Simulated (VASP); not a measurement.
OSZICAR of a VASP run on Ag₂O (cuprite):

**OSZICAR**
```
       N       E                     dE             d eps       ncg     rms          rms(c)
DAV:   1     0.429709806211E+03    0.42971E+03   -0.32230E+04  1320   0.189E+03
DAV:   2    -0.437896443736E+00   -0.43015E+03   -0.41831E+03  1423   0.396E+02
DAV:   3    -0.274429554355E+02   -0.27005E+02   -0.26638E+02  1474   0.932E+01
DAV:   4    -0.278680112431E+02   -0.42506E+00   -0.42414E+00  1445   0.126E+01
DAV:   5    -0.278718020567E+02   -0.37908E-02   -0.37862E-02  1512   0.118E+00    0.220E+01
DAV:   6    -0.242535860768E+02    0.36182E+01   -0.23046E+01  1625   0.372E+01    0.131E+01
DAV:   7    -0.240044313149E+02    0.24915E+00   -0.21525E+00  1433   0.123E+01    0.937E+00
DAV:   8    -0.240991999767E+02   -0.94769E-01   -0.14988E+00  1443   0.655E+00    0.403E+00
DAV:   9    -0.239730539546E+02    0.12615E+00   -0.38477E-01  1726   0.399E+00    0.969E-01
DAV:  10    -0.239709832126E+02    0.20707E-02   -0.45110E-02  1361   0.120E+00    0.150E-01
DAV:  11    -0.239710413845E+02   -0.58172E-04   -0.56806E-04  1569   0.145E-01    0.117E-01
DAV:  12    -0.239710512191E+02   -0.98347E-05   -0.71100E-05  1529   0.683E-02    0.537E-02
DAV:  13    -0.239710259946E+02    0.25225E-04   -0.11468E-04  1795   0.797E-02    0.911E-03
DAV:  14    -0.239710268142E+02   -0.81961E-06   -0.10857E-05  1334   0.218E-02    0.812E-03
DAV:  15    -0.239710264258E+02    0.38844E-06   -0.11606E-06   732   0.643E-03
   1 F= -.23971026E+02 E0= -.23971144E+02  d E =-.239710E+02
```

Problem. Which electronic solver shows in the log?

Solution. It is blocked Davidson (ALGO = Normal, or the opening steps of other solvers). The INCAR had ALGO = Normal.

Problem. Can the final energy be trusted as converged?

Solution. The run converged. It stopped with EDIFF = 1E-6, NELM = 100, NSW = 40 and EDIFFG = -0.02 after 1 ionic step (PBEsol GGA, plane waves, VASP's PBE PAW potentials (set 64)).

The compound is Ag2O in the cuprite structure. It was relaxed first.
